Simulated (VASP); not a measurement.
Computed with PBE GGA, VASP's PBE PAW potentials (set 64) (plane waves; VASP 6.6.1).

A VASP calculation is set up with these files.

### KPOINTS
```
Automatic mesh
0
G
8 8 8
0 0 0
```

**INCAR**
```
SYSTEM  =  KCl
PREC  =  Accurate; ENCUT  =  480; LREAL  =  .FALSE.
LASPH  =  .TRUE.
EDIFF  =  1E-7; NELM  =  100; ALGO  =  Normal
ISMEAR  =  0; SIGMA  =  0.05
GGA  =  PE
ISIF  =  2
LWAVE  =  .FALSE.; LCHARG  =  .FALSE.
```

**POSCAR**
```
KCl
1
    0.0000000000     3.2877435412     3.1919840206
    3.1919840206     0.0000000000     3.1919840206
    3.1919840206     3.2877435412     0.0000000000
K Cl
1 1
Direct
  0.0000000000   0.0000000000   0.0000000000
  0.5000000000   0.5000000000   0.5000000000
```

POTCAR, in this order: K_sv Cl (PBE.64 set). Program: vasp_std.

Output of the run:

### OUTCAR
```
 ion  position               nearest neighbor table
   1  0.000  0.000  0.000-   2 3.19   2 3.19   2 3.19   2 3.19
   2  0.500  0.500  0.500-   1 3.19   1 3.19   1 3.19   1 3.19
  LATTYP: Found a body centered tetragonal cell.
 ALAT       =     4.5141470928
 C/A-ratio  =     1.4566399692
 Subroutine PRICEL returns:
 Original cell was already a primitive cell.
 Subroutine GETGRP returns: Found 16 space group operations
The static configuration has the point symmetry D_4h.
The dynamic configuration has the point symmetry D_4h.
 Subroutine INISYM returns: Found 16 space group operations
 Subroutine IBZKPT returns following result:
 Found     59 irreducible k-points:

 Following reciprocal coordinates:
            Coordinates               Weight
  0.000000  0.000000  0.000000      1.000000
  0.125000  0.000000  0.000000      8.000000
  0.250000  0.000000  0.000000      8.000000
  0.375000  0.000000  0.000000      8.000000
  0.500000  0.000000  0.000000      4.000000
  0.125000  0.125000  0.000000      4.000000
  0.250000  0.125000  0.000000     16.000000
  0.375000  0.125000  0.000000     16.000000
  0.500000  0.125000  0.000000     16.000000
 -0.375000  0.125000  0.000000     16.000000
 -0.250000  0.125000 -0.000000     16.000000
 -0.125000  0.125000  0.000000      8.000000
  0.250000  0.250000  0.000000      4.000000
  0.375000  0.250000  0.000000     16.000000
  0.500000  0.250000  0.000000     16.000000
 -0.375000  0.250000  0.000000     16.000000
 -0.250000  0.250000  0.000000      8.000000
  0.375000  0.375000  0.000000      4.000000
  0.500000  0.375000 -0.000000     16.000000
 -0.375000  0.375000 -0.000000      8.000000
  0.500000  0.500000  0.000000      2.000000
  0.125000  0.000000  0.125000      2.000000
  0.250000  0.000000  0.125000      8.000000
...
```

**OSZICAR**
```
       N       E                     dE             d eps       ncg     rms          rms(c)
DAV:   1     0.101237413628E+03    0.10124E+03   -0.68410E+03  1416   0.111E+03
DAV:   2    -0.760846940852E+00   -0.10200E+03   -0.94588E+02  1876   0.261E+02
DAV:   3    -0.691094339862E+01   -0.61501E+01   -0.61220E+01  1824   0.605E+01
DAV:   4    -0.711906181787E+01   -0.20812E+00   -0.20792E+00  2440   0.103E+01
DAV:   5    -0.712018195273E+01   -0.11201E-02   -0.11201E-02  1844   0.767E-01    0.307E+00
DAV:   6    -0.680816849592E+01    0.31201E+00   -0.58024E-01  1700   0.406E+00    0.251E+00
DAV:   7    -0.679044003575E+01    0.17728E-01   -0.13880E-01  1804   0.221E+00    0.148E+00
DAV:   8    -0.680362480947E+01   -0.13185E-01   -0.21372E-02  1900   0.124E+00    0.184E-01
DAV:   9    -0.680464922015E+01   -0.10244E-02   -0.17396E-03  1884   0.283E-01    0.106E-01
DAV:  10    -0.680534307212E+01   -0.69385E-03   -0.68434E-04  1636   0.212E-01    0.126E-02
DAV:  11    -0.680535679618E+01   -0.13724E-04   -0.23904E-05  2032   0.351E-02    0.656E-03
DAV:  12    -0.680536083780E+01   -0.40416E-05   -0.65318E-06  1740   0.189E-02    0.294E-03
DAV:  13    -0.680536101948E+01   -0.18168E-06   -0.77717E-07  1852   0.717E-03    0.698E-04
DAV:  14    -0.680536113032E+01   -0.11084E-06   -0.77080E-08  1532   0.233E-03    0.116E-04
DAV:  15    -0.680536115195E+01   -0.21631E-07   -0.46577E-09  1296   0.584E-04
   1 F= -.68053612E+01 E0= -.68053612E+01  d E =-.833534E-18
```

File OUTCAR:
```
------------------------ aborting loop because EDIFF is reached ----------------------------------------
  FORCE on cell =-STRESS in cart. coord.  units (eV):
  Direction    XX          YY          ZZ          XY          YZ          ZX
  --------------------------------------------------------------------------------------
  Total       -0.0829751     -0.3770041     -0.0829751      0.0000000     -0.0000000      0.0000000
  in kB       -1.9843071     -9.0158643     -1.9843071      0.0000000     -0.0000000      0.0000000
  external PRESSURE =      -4.3281595 kB  Pullay stress =       0.0000000 kB
  volume of cell :       67.00
      direct lattice vectors                 reciprocal lattice vectors
     0.000000000  3.287743541  3.191984021    -0.156642388  0.152079989  0.156642388
     3.191984021  0.000000000  3.191984021     0.156642388 -0.152079989  0.156642388
     3.191984021  3.287743541  0.000000000     0.156642388  0.152079989 -0.156642388
  FREE ENERGIE OF THE ION-ELECTRON SYSTEM (eV)
  ---------------------------------------------------
  free  energy   TOTEN  =        -6.8053611519 eV

  energy  without entropy=       -6.8053611519  energy(sigma->0) =       -6.80536115
```
(Selected blocks of OUTCAR.)

The compound is KCl in the rock salt structure. This cell was strained or had an atom moved on purpose.
